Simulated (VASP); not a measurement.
# Al₂Au, relaxation of the cell: which settings are enough?

Al₂Au, Fm-3m (no. 225), 3 atoms in the cell. PBE; PAW potentials Au, Al (PBE set). VASP 6.6.1. The cell is changed on purpose: volume scaled by 0.95.

Wanted: cell volume within 0.05 %; lattice lengths within 0.03 %; shortest distances from each atom, periodic images included within 0.002 Å.

What the run is for: cell; Accuracy asked: tight.

The series start from Plane-wave cutoff (eV): 360; Smearing width (eV): 0.1; k-point mesh: 9 × 9 × 9; Relaxation passes: 2; Ionic threshold (EDIFFG): -0.005; Electronic threshold (eV): 1e-6; Precision mode (PREC): Accurate; Relaxation algorithm: IBRION=2 POTIM=0.5. Each series keeps the choices made before it, and each single choice may use up half of a tolerance. Times cover all steps of a run.

## Plane-wave cutoff (eV)

| Plane-wave cutoff (eV) | Cell volume (Å³) | Lattice lengths, largest deviation against the largest value | Shortest distances from each atom, periodic images included, largest deviation (Å) | Time (s) |
|---|---|---|---|---|
| 240 | 55.22 | 0.2 % | 0.0053 | 24 |
| 280 | 55.52 | 0.02 % | 0.0005 | 24 |
| 310 | 55.38 | 0.11 % | 0.0028 | 28 |
| 360 | 55.45 | 0.065 % | 0.0017 | 42 |
| 420 | 55.53 | 0.015 % | 0.0004 | 38 |
| 500 | 55.51 | 0.027 % | 0.0007 | 42 |
| 620 (reference) | 55.56 | 0 % | 0.0000 | 68 |

Chosen: 620; the next looser run is off by more than half of the tolerance, so convergence isn't shown beyond this value.

## Smearing width (eV)

| Smearing width (eV) | Cell volume (Å³) | Lattice lengths, largest deviation against the largest value | Shortest distances from each atom, periodic images included, largest deviation (Å) | Time (s) |
|---|---|---|---|---|
| 0.4 | 55.55 | 0.022 % | 0.0006 | 68 |
| 0.3 | 55.56 | 0.023 % | 0.0006 | 68 |
| 0.2 | 55.55 | 0.022 % | 0.0006 | 68 |
| 0.15 | 55.52 | 0.0037 % | 0.0001 | 72 |
| 0.1 | 55.56 | 0.023 % | 0.0006 | 68 |
| 0.05 (reference) | 55.52 | 0 % | 0.0000 | 75 |

Chosen: 0.05; the next looser run is off by more than half of the tolerance, so convergence isn't shown beyond this value.

These runs use the 9 × 9 × 9 mesh.

## k-point mesh

| k-point mesh | Cell volume (Å³) | Lattice lengths, largest deviation against the largest value | Shortest distances from each atom, periodic images included, largest deviation (Å) | Time (s) |
|---|---|---|---|---|
| 4 × 4 × 4 | 55.09 | 0.27 % | 0.0071 | 31 |
| 5 × 5 × 5 | 55.46 | 0.05 % | 0.0013 | 35 |
| 6 × 6 × 6 | 55.5 | 0.031 % | 0.0008 | 23 |
| 7 × 7 × 7 | 55.54 | 0.0035 % | 0.0001 | 48 |
| 9 × 9 × 9 | 55.52 | 0.018 % | 0.0005 | 75 |
| 11 × 11 × 11 (reference) | 55.55 | 0 % | 0.0000 | 92 |

Chosen: 11 × 11 × 11; the next looser run is off by more than half of the tolerance, so convergence isn't shown beyond this value.

## Relaxation passes

| Relaxation passes | Cell volume (Å³) | Lattice lengths, largest deviation against the largest value | Shortest distances from each atom, periodic images included, largest deviation (Å) | Time (s) |
|---|---|---|---|---|
| 1 | 55.55 | 0 % | 0.0000 | 82 |
| 2 | 55.55 | 0 % | 0.0000 | 92 |
| 3 (reference) | 55.55 | 0 % | 0.0000 | 106 |

Chosen: 1, the loosest value from which every tighter one stays within half of the tolerance.

## Ionic threshold (EDIFFG)

| Ionic threshold (EDIFFG) | Cell volume (Å³) | Lattice lengths, largest deviation against the largest value | Shortest distances from each atom, periodic images included, largest deviation (Å) | Time (s) |
|---|---|---|---|---|
| -0.05 | 55.6 | 0.028 % | 0.0007 | 38 |
| -0.02 | 55.6 | 0.028 % | 0.0007 | 38 |
| -0.01 | 55.51 | 0.025 % | 0.0007 | 46 |
| -0.005 | 55.55 | 0.0026 % | 0.0001 | 82 |
| -0.002 (reference) | 55.55 | 0 % | 0.0000 | 95 |

Chosen: -0.005.

## Electronic threshold (eV)

| Electronic threshold (eV) | Cell volume (Å³) | Lattice lengths, largest deviation against the largest value | Shortest distances from each atom, periodic images included, largest deviation (Å) | Time (s) |
|---|---|---|---|---|
| 0.0001 | 55.51 | 0.018 % | 0.0005 | 36 |
| 1e-5 | 55.52 | 0.01 % | 0.0003 | 39 |
| 1e-6 | 55.55 | 0.004 % | 0.0001 | 82 |
| 1e-7 (reference) | 55.54 | 0 % | 0.0000 | 91 |

Chosen: 1e-6.

## Precision mode (PREC)

| Precision mode (PREC) | Cell volume (Å³) | Lattice lengths, largest deviation against the largest value | Shortest distances from each atom, periodic images included, largest deviation (Å) | Time (s) |
|---|---|---|---|---|
| Normal | 55.55 | 0.00023 % | 0.0000 | 47 |
| Accurate (reference) | 55.55 | 0 % | 0.0000 | 82 |

Chosen: Normal.

## Relaxation algorithm

| Relaxation algorithm | Cell volume (Å³) | Lattice lengths, largest deviation against the largest value | Shortest distances from each atom, periodic images included, largest deviation (Å) | Time (s) |
|---|---|---|---|---|
| IBRION=2 POTIM=0.5 | 55.55 | 0 % | 0.0000 | 47 |
| IBRION=2 POTIM=0.2 | 55.55 | 0.00047 % | 0.0000 | 47 |
| IBRION=1 POTIM=0.5 | 55.56 | 0.0051 % | 0.0001 | 27 |
| IBRION=1 POTIM=0.2 | 55.54 | 0.003 % | 0.0001 | 22 |

Chosen: IBRION=1 POTIM=0.2, the fastest of those that stay within half of the tolerance.

## All choices together

| Input | Cell volume (Å³) | Lattice lengths, largest deviation against the largest value | Shortest distances from each atom, periodic images included, largest deviation (Å) | Time (s) |
|---|---|---|---|---|
| the program's defaults (naive) | 54.87 | 0.41 % | 0.0107 | 2.5 |
| chosen settings | 55.54 | 0.0054 % | 0.0001 | 22 |
| reference settings throughout | 55.55 | 0 % | 0.0000 | 118 |

The chosen settings stay within the tolerance of the reference run, but the reference itself isn't shown to be converged in: Plane-wave cutoff (eV), Smearing width (eV), k-point mesh.

Values of the reference run: Lattice lengths: 4.283, 4.283, 4.283 Å.

## The input

INCAR.step1:
```
GGA      = PE             # functional
ISMEAR   = 1              # smearing method
SIGMA    = 0.05           # smearing width, eV
LWAVE    = F              # write WAVECAR
LCHARG   = F              # write CHGCAR
NSW      = 80             # ionic steps
PREC     = Normal         # precision mode
LASPH    = T              # aspherical terms in the spheres
LREAL    = F              # projectors in reciprocal space
ALGO     = Normal         # electronic algorithm
EDIFF    = 1E-6           # SCF threshold, eV
NELM     = 120            # most SCF steps
GGA_COMPAT= F            
IBRION   = 1              # ionic algorithm
ISIF     = 3              # what is computed and relaxed
EDIFFG   = -0.005         # ionic threshold
NELMIN   = 4            
ENCUT    = 620            # plane-wave cutoff, eV
KPAR     = 2            
POTIM    = 0.2            # step
```

INCAR.step2, as INCAR.step1 but for:
```
- NSW = 80
- IBRION = 1
- ISIF = 3
- EDIFFG = -0.005
- NELMIN = 4
- POTIM = 0.2
+ ISIF = 2
```

KPOINTS:
```
Automatic mesh
0
Gamma
  11 11 11
  0 0 0
```

POSCAR.step1:
```
Al2Au
1.0
    0.0000000000      2.9491427175      2.9491427175
    2.9491427175      0.0000000000      2.9491427175
    2.9491427175      2.9491427175      0.0000000000
Au Al
1 2
Direct
    0.0000000000      0.0000000000      0.0000000000
    0.7500000000      0.7500000000      0.7500000000
    0.2500000000      0.2500000000      0.2500000000
```

Commands (each step's output is kept before the next begins):
```
cat potpaw_PBE.64/Au/POTCAR potpaw_PBE.64/Al/POTCAR > POTCAR
cp INCAR.step1 INCAR
cp POSCAR.step1 POSCAR
mpirun -np 2 vasp_std > vasp.out
cp CONTCAR POSCAR
cp INCAR.step2 INCAR
mpirun -np 2 vasp_std > vasp.out
```

The chosen input took VASP 6.6.1 22 s on 2 cores (AMD EPYC 9R45 (Zen 5)), a shared host.

## An input that fails: cell relaxed at a low cutoff

It runs to its end, but against the unchanged starting input it is off by 18 % in the cell volume, 6.2 % in the lattice lengths, 0.1635 Å in the shortest distances from each atom, periodic images included.

Changes against the starting input:
```
(all steps)
- PREC = Accurate
- NELM = 120
- ENCUT = 360
+ PREC = Low
+ NELM = 94
+ ENCUT = 170
```
